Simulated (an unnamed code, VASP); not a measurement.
# Ni36H (H/Ni(111)) in two plane-wave programs, part 2 of 2

One calculation is typed for both programs; each brings its own data sets. How far apart do they land? Of the first pair: The structure shown is the start of the unnamed-code relaxation below; VASP solves that cell, so the two are compared at the walk's first step.

VASP 6.6.1 and the unnamed code.

So far. Step 5 (unnamed code: relaxation, PBE): This is the run of step 2 again, met here at its other cell.

### 6. VASP: single point, PBE, relaxed atoms in a fixed cell, pair 2

Level of this step: PBE, spin-polarised from a ferromagnetic start; plane waves and PAW (Ni, H) (VASP).

The same cell, functional, mesh and smearing now go to VASP, with its own data sets.

INCAR

```
SYSTEM = Ni36H
PREC = Accurate
ENCUT = 520
EDIFF = 1E-06
NELM = 200
ISMEAR = -1
SIGMA = 0.1
LREAL = Auto
ALGO = Normal
GGA = PE
NBANDS = 212
ISPIN = 2
MAGMOM = 0.7 0.71 0.73 0.51 0.7 0.72 0.71 0.51 0.7 0.72 0.73 0.69 0.7 0.72 0.71 0.51 0.7 0.71 0.71 0.71 0.7 0.72 0.68 0.71 0.7 0.72 0.73 0.69 0.7 0.72 0.68 0.71 0.7 0.71 0.68 0.69 -0.01
LASPH = .TRUE.
LMAXMIX = 4
LORBIT = 11
LWAVE = .FALSE.
LCHARG = .FALSE.
ISIF = 2
LDIPOL = .TRUE.
IDIPOL = 3
DIPOL = 0.5 0.5 0.491
LVHAR = .TRUE.
GGA_COMPAT = .FALSE.
NELMDL = -8
KPAR = 4
```

POSCAR

```
Ni36H
1.0
    7.4670476093      0.0000000000      0.0000000000
    3.7335238046      6.4666529209      0.0000000000
    0.0000000000      0.0000000000     24.7584844451
Ni H
36 1
Direct
    1.0000000000      0.0000000000      0.3635117497
    0.1111111111      0.1111111111      0.4455956491
    0.2222004220      0.2222004220      0.5273135514
    0.9992904324      0.9992904324      0.6095005564
    1.0000000000      0.3333333333      0.3635117497
    0.1111111111      0.4444444444      0.4455956491
    0.2220444054      0.5556444640      0.5273137246
    0.9992904324      0.3347524686      0.6095005564
    1.0000000000      0.6666666667      0.3635117497
    0.1111111111      0.7777777778      0.4455956491
    0.2222004220      0.8889324894      0.5273135514
    0.9999224523      0.6667054405      0.6082272287
    0.3333333333      0.0000000000      0.3635117497
    0.4444444444      0.1111111111      0.4455956491
    0.5556444640      0.2220444054      0.5273137246
    0.3347524686      0.9992904324      0.6095005564
    0.3333333333      0.3333333333      0.3635117497
    0.4444444444      0.4444444444      0.4455956491
    0.5556444640      0.5556444640      0.5273137246
    0.3341570628      0.3341570628      0.6082288548
    0.3333333333      0.6666666667      0.3635117497
    0.4444444444      0.7777777778      0.4455956491
    0.5550489513      0.8891421910      0.5275817557
    0.3341570628      0.6650192076      0.6082288548
    0.6666666667      1.0000000000      0.3635117497
    0.7777777778      0.1111111111      0.4455956491
    0.8889324894      0.2222004220      0.5273135514
    0.6667054405      0.9999224523      0.6082272287
    0.6666666667      0.3333333333      0.3635117497
    0.7777777778      0.4444444444      0.4455956491
    0.8891421910      0.5550489513      0.5275817557
    0.6650192076      0.3341570628      0.6082288548
    0.6666666667      0.6666666667      0.3635117497
    0.7777777778      0.7777777778      0.4455956491
    0.8891421910      0.8891421910      0.5275817557
    0.6667054405      0.6667054405      0.6082272287
    0.1111111111      0.1111111111      0.6460467218
```

KPOINTS

```
Automatic mesh
0
Gamma
4 4 1
0 0 0
```

The projector-augmented-wave data sets are Ni and H (PBE family, release 64).

Command:

```sh
mpirun -np 4 vasp_std
```

What it wrote:

```text
[... set-up lines as in an earlier step ...]
 entering main loop
       N       E                     dE             d eps       ncg     rms          rms(c)
DAV:   1     0.275549495699E+04    0.27555E+04   -0.15912E+05  3392   0.180E+03
DAV:   2     0.284287594301E+02   -0.27271E+04   -0.26279E+04  3392   0.401E+02
DAV:   3    -0.213617288733E+03   -0.24205E+03   -0.21821E+03  3548   0.168E+02
DAV:   4    -0.224704592430E+03   -0.11087E+02   -0.10621E+02  3584   0.362E+01
[...]
DAV:  73    -0.190337207664E+03   -0.11133E-05   -0.22191E-09  1792   0.161E-04    0.134E-04
DAV:  74    -0.190337209119E+03   -0.14549E-05   -0.68726E-09  1828   0.228E-04    0.193E-04
DAV:  75    -0.190337209650E+03   -0.53080E-06   -0.76995E-09  1840   0.254E-04
   1 F= -.19033721E+03 E0= -.18926153E+03  d E =-.215136E+01  mag=    22.8799
```

From OUTCAR (step 6):

```text
  Total      -12.9707234    -12.9707234     -2.8004949      0.0000000      0.0000000      0.0000000
  in kB      -17.3829008    -17.3829008     -3.7531233      0.0000000      0.0000000      0.0000000
  external PRESSURE =     -12.8396416 kB  Pullay stress =       0.0000000 kB

 POSITION                                       TOTAL-FORCE (eV/Angst)
 -----------------------------------------------------------------------------------
      0.00000      0.00000      9.00000         0.001795      0.001036      0.140104
      1.24451      0.71852     11.03227         0.000000     -0.000000     -0.143709
      2.48877      1.43689     13.05548        -0.002765     -0.001596     -0.001729
     11.19262      6.46206     15.09031        -0.005220     -0.003014     -0.001012
      1.24451      2.15555      9.00000         0.000000     -0.002073      0.140104
      2.48902      2.87407     11.03227        -0.011745      0.008797     -0.140574
      3.73253      3.59316     13.05549        -0.001363      0.000787     -0.002690
      8.71156      2.16473     15.09031        -0.000000      0.006028     -0.001012
      2.48902      4.31110      9.00000         0.002096     -0.001210      0.157125
      3.73352      5.02962     11.03227        -0.013491      0.005773     -0.140574
      4.97803      5.74842     13.05548        -0.000000      0.003192     -0.001729
      9.95563      4.31135     15.05878        -0.000402      0.000232     -0.004450
      2.48902      0.00000      9.00000        -0.001795      0.001036      0.140104
      3.73352      0.71852     11.03227         0.001746     -0.014570     -0.140574
[...]
-----------------------------------------------------------------------------------
    total drift:                               -0.000188     -0.000109      0.001083

  FREE ENERGIE OF THE ION-ELECTRON SYSTEM (eV)
  ---------------------------------------------------
  free  energy   TOTEN  =      -190.3372096501 eV

  energy  without entropy=     -188.1858458581  energy(sigma->0) =     -189.26152775

 magnetization (x)
# of ion       s       p       d       tot
------------------------------------------
    1       -0.007  -0.024   0.688   0.658
    2       -0.007  -0.026   0.701   0.668
    3       -0.006  -0.025   0.713   0.683
    4       -0.007  -0.020   0.532   0.505
    5       -0.007  -0.024   0.688   0.658
    6       -0.007  -0.025   0.705   0.673
    7       -0.007  -0.025   0.699   0.667
    8       -0.007  -0.020   0.532   0.505
    9       -0.006  -0.023   0.691   0.662
   10       -0.007  -0.025   0.705   0.673
   11       -0.006  -0.025   0.713   0.683
   12       -0.006  -0.023   0.681   0.653
   13       -0.007  -0.024   0.688   0.658
[...]
--------------------------------------------------
tot         -0.238  -0.855  24.499  23.406

[... 1 part as in an earlier step ...]
```

### 7. Side by side

What differs besides the data sets and the points named for the pairs above, as far as they apply: the data sets hold 649 valence electrons in the unnamed code (on its default PAW (the set named soft_2) files) and 361 in VASP; site moments are counted in spheres of each program's own size. Total energies have different zeros and are not compared.

The two programs side by side:

```csv
quantity,unnamed code,VASP,difference
total moment (μB),23.44,22.88,+0.56
moment on Ni3 (μB),0.73,0.68,+0.04
moment on Ni11 (μB),0.73,0.68,+0.04
moment on Ni27 (μB),0.73,0.68,+0.04
moment on Ni10 (μB),0.72,0.67,+0.04
moment on Ni14 (μB),0.72,0.67,+0.04
moment on Ni26 (μB),0.72,0.67,+0.04
moment on Ni22 (μB),0.72,0.67,+0.04
moment on Ni6 (μB),0.72,0.67,+0.04
"work function, lower of the two faces (eV)",5.08,5.06,+0.02
"work function, higher of the two faces (eV)",5.10,5.08,+0.01
```

Forces on 10 of the 37 atoms, those with the largest forces and the largest differences (eV/Å; atoms numbered as in POSCAR):

```csv
atom,"unnamed code x, y, z","VASP x, y, z"
Ni2,"0.000, 0.000, -0.145","0.000, 0.000, -0.144"
Ni9,"0.002, -0.001, 0.157","0.002, -0.001, 0.157"
Ni17,"-0.001, 0.000, 0.144","-0.001, -0.001, 0.143"
Ni18,"0.000, 0.000, -0.162","0.000, 0.000, -0.160"
Ni20,"0.003, 0.002, -0.001","-0.001, -0.001, -0.001"
Ni24,"0.000, -0.003, -0.001","0.000, 0.001, -0.001"
Ni25,"0.000, 0.002, 0.157","0.000, 0.002, 0.157"
Ni32,"-0.003, 0.002, -0.001","0.001, -0.001, -0.001"
Ni33,"-0.002, -0.001, 0.157","-0.002, -0.001, 0.157"
Ni34,"0.000, 0.000, -0.166","0.000, 0.000, -0.167"
```

The forces differ by 1.2 meV/Å r.m.s., which is 2.1 % of the r.m.s. force of 0.059 eV/Å (both taken over all components). Where the cell holds vacuum, a pressure given here is an average over it and none of the material.

### 8. What came out

| Quantity | Value |
| --- | --- |
| r.m.s. force difference (single point, PBE, start cell, pair 1) | 1.9 meV/Å |
| r.m.s. force difference (single point, PBE, relaxed atoms in a fixed cell, pair 2) | 1.2 meV/Å |

The r.m.s. force difference is 1.9 meV/Å (single point, PBE, start cell, pair 1), within the 12 meV/Å picked in this series as the mark of a large difference. The data sets hold unlike numbers of valence electrons (649 in the unnamed code and 361 in VASP), so part of the differences may come from the potentials. Such differences can come from data sets, numerical settings and the points named under the comparisons, not from the functional's error against experiment.

[Lines on the potential files, build, host, timing and source positions are cut from VASP's logs without a mark.]

[Logs are printed without paths, hosts, clocks, repeated set-up lines and the standing remarks that a program may print on its own settings, such as how far it seeks lower states.]

[Hosts, paths, dates, database ids (printed as entryN), source tags and the programs' standing remarks are cut or masked in the printed files.]

[VASP runs that did not converge can be left out without a line of their own.]
